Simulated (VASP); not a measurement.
Method: PBE GGA, VASP's PBE PAW potentials (set 64) (plane waves; VASP).

VASP input:

### POSCAR
```
YB
1.0
  1.9677260000  -5.1997860000   0.0000000000
  1.9677260000   5.1997860000   0.0000000000
  0.0000000000   0.0000000000   3.8778380000
B Y
2 2
direct
  0.5640000000   0.4360000000   0.2500000000
  0.4360000000   0.5640000000   0.7500000000
  0.8547500000   0.1452500000   0.2500000000
  0.1452500000   0.8547500000   0.7500000000
```

INCAR:
```
SYSTEM=YB
PREC=Accurate; ENCUT=520; LREAL=F
LASPH=T; KSPACING=0.35; KGAMMA=F
EDIFF=1E-6; NELM=100; ALGO=Normal
LMAXMIX=4
ISMEAR=1; SIGMA=0.1
GGA=PE
ISIF=2
LWAVE=F; LCHARG=F
```

POTCAR, in this order: B Y_sv (PBE.64 set). Program: vasp_std.

The resulting files:

OUTCAR:
```
 ion  position               nearest neighbor table
   1  0.564  0.436  0.250-   4 2.89   4 2.89   4 2.89   4 2.89   3 2.93   3 2.93   3 3.02
   2  0.436  0.564  0.750-   3 2.89   3 2.89   3 2.89   3 2.89   4 2.93   4 2.93   4 3.02
   3  0.855  0.145  0.250-   2 2.89   2 2.89   2 2.89   2 2.89   1 2.93   1 2.93   1 3.02   4 3.52
                             4 3.52   4 3.52   4 3.52   4 3.59   4 3.59
   4  0.145  0.855  0.750-   1 2.89   1 2.89   1 2.89   1 2.89   2 2.93   2 2.93   2 3.02   3 3.52
                             3 3.52   3 3.52   3 3.52   3 3.59   3 3.59
  LATTYP: Found a base centered orthorhombic cell.
 ALAT       =     3.9354520000
 B/A-ratio  =     2.6425355969
 C/A-ratio  =     0.9853602585
 Subroutine PRICEL returns:
 Original cell was already a primitive cell.
 Subroutine GETGRP returns: Found  8 space group operations
The static configuration has the point symmetry C_2h.
 The point group associated with its full space group is D_2h.
The dynamic configuration has the point symmetry C_2h.
 Subroutine INISYM returns: Found  8 space group operations
 Subroutine IBZKPT returns following result:
 Found     27 irreducible k-points:

 Following reciprocal coordinates:
            Coordinates               Weight
  0.000000  0.000000  0.000000      1.000000
  0.200000 -0.000000  0.000000      4.000000
...
```

**OSZICAR**
```
       N       E                     dE             d eps       ncg     rms          rms(c)
DAV:   1     0.113545233548E+03    0.11355E+03   -0.14122E+04   972   0.147E+03
DAV:   2    -0.198840053979E+02   -0.13343E+03   -0.13031E+03  1216   0.312E+02
DAV:   3    -0.290043558098E+02   -0.91204E+01   -0.90161E+01  1712   0.540E+01
DAV:   4    -0.292859687419E+02   -0.28161E+00   -0.28109E+00  1308   0.897E+00
DAV:   5    -0.292902809561E+02   -0.43122E-02   -0.43111E-02  1414   0.105E+00    0.322E+01
DAV:   6    -0.260131877124E+02    0.32771E+01   -0.16852E+01  1102   0.148E+01    0.296E+01
DAV:   7    -0.260523734212E+02   -0.39186E-01   -0.16500E+00  1496   0.618E+00    0.190E+01
DAV:   8    -0.260609669032E+02   -0.85935E-02   -0.25039E-01  1198   0.317E+00    0.201E+00
DAV:   9    -0.260531563993E+02    0.78105E-02   -0.71152E-02  1262   0.117E+00    0.522E-01
DAV:  10    -0.260534359098E+02   -0.27951E-03   -0.35616E-03  1248   0.369E-01    0.304E-01
DAV:  11    -0.260534077275E+02    0.28182E-04   -0.91112E-04  1234   0.203E-01    0.576E-02
DAV:  12    -0.260534192808E+02   -0.11553E-04   -0.10013E-04  1456   0.666E-02    0.188E-02
DAV:  13    -0.260534194843E+02   -0.20354E-06   -0.31127E-06   996   0.108E-02
   1 F= -.26053419E+02 E0= -.26054382E+02  d E =0.288618E-02
```

File OUTCAR:
```
------------------------ aborting loop because EDIFF is reached ----------------------------------------
  FORCE on cell =-STRESS in cart. coord.  units (eV):
  Direction    XX          YY          ZZ          XY          YZ          ZX
  --------------------------------------------------------------------------------------
  Total       -3.9564023     -7.2713090     -9.4105625      0.0000000     -0.0000000      0.0000000
  in kB      -79.8805912   -146.8092544   -190.0012305      0.0000000     -0.0000000      0.0000000
  external PRESSURE =    -138.8970254 kB  Pullay stress =       0.0000000 kB
  volume of cell :       79.35
      direct lattice vectors                 reciprocal lattice vectors
     1.967726000 -5.199786000  0.000000000     0.254100418 -0.096157803  0.000000000
     1.967726000  5.199786000  0.000000000     0.254100418  0.096157803  0.000000000
     0.000000000  0.000000000  3.877838000     0.000000000  0.000000000  0.257875651
 POSITION                                       TOTAL-FORCE (eV/Angst)
 -----------------------------------------------------------------------------------
      1.96773     -0.66557      0.96946         0.000000      0.778844      0.000000
      1.96773      0.66557      2.90838         0.000000     -0.778844     -0.000000
      1.96773     -3.68925      0.96946         0.000000     -1.378677      0.000000
      1.96773      3.68925      2.90838         0.000000      1.378677     -0.000000
 -----------------------------------------------------------------------------------
    total drift:                               -0.000000     -0.000000      0.000000
  FREE ENERGIE OF THE ION-ELECTRON SYSTEM (eV)
  ---------------------------------------------------
  free  energy   TOTEN  =       -26.0534194843 eV

  energy  without entropy=      -26.0563056642  energy(sigma->0) =      -26.05438154
```
(Selected blocks of OUTCAR.)

OUTCAR:
```
 val. band max:        3.1834933579   @ k =  -0.2000   0.2000   0.4000

 cond. band min:       3.2550343737   @ k =  -0.2000   0.2000   0.2000


 Fermi energy:         3.2521112590

 k-point     1 :       0.0000    0.0000    0.0000
  band No.  band energies     occupation
      1     -39.0699      2.00000
      2     -38.9932      2.00000
      3     -19.2716      2.00000
      4     -19.0440      2.00000
      5     -19.0304      2.00000
      6     -18.8938      2.00000
      7     -18.8490      2.00000
      8     -18.8163      2.00000
      9      -4.8531      2.00000
     10      -1.0352      2.00000
     11       1.7471      2.00000
     12       2.6493      2.00000
     13       2.6539      2.00000
     14       2.6920      2.00000
     15       4.7127     -0.00000
     16       5.1734     -0.00000
     17       5.3528      0.00000
     18       6.5794      0.00000

 k-point     2 :       0.2000   -0.0000    0.0000
  band No.  band energies     occupation
      1     -39.0608      2.00000
      2     -38.9976      2.00000
      3     -19.2566      2.00000
      4     -19.0967      2.00000
      5     -19.0192      2.00000
      6     -18.9370      2.00000
      7     -18.8435      2.00000
      8     -18.8320      2.00000
      9      -4.4951      2.00000
     10      -0.7939      2.00000
     11       0.8588      2.00000
     12       2.4651      2.00000
     13       2.7015      2.00000
     14       2.9672      2.00042
     15       4.6768     -0.00000
     16       4.9213     -0.00000
     17       5.4456      0.00000
     18       5.5286      0.00000

 k-point     3 :       0.4000    0.0000    0.0000
  band No.  band energies     occupation
      1     -39.0408      2.00000
      2     -39.0101      2.00000
      3     -19.2523      2.00000
      4     -19.1907      2.00000
      5     -18.9688      2.00000
      6     -18.9636      2.00000
      7     -18.8730      2.00000
      8     -18.8621      2.00000
      9      -3.8583      2.00000
...
```

The structure was generated: YB was put into the CrB type (Cmcm), which need not be its known phase. The cell was not relaxed at this level. The valence and conduction band edges in OUTCAR don't show a real gap: they are read off a coarse k-mesh, levels next to the Fermi energy are partly filled, and the run counts as a metal. The run is one of a series of settings (KGAMMA = .FALSE., KSPACING = 0.35, KPOINTS file removed against the base run), some of them coarse on purpose.
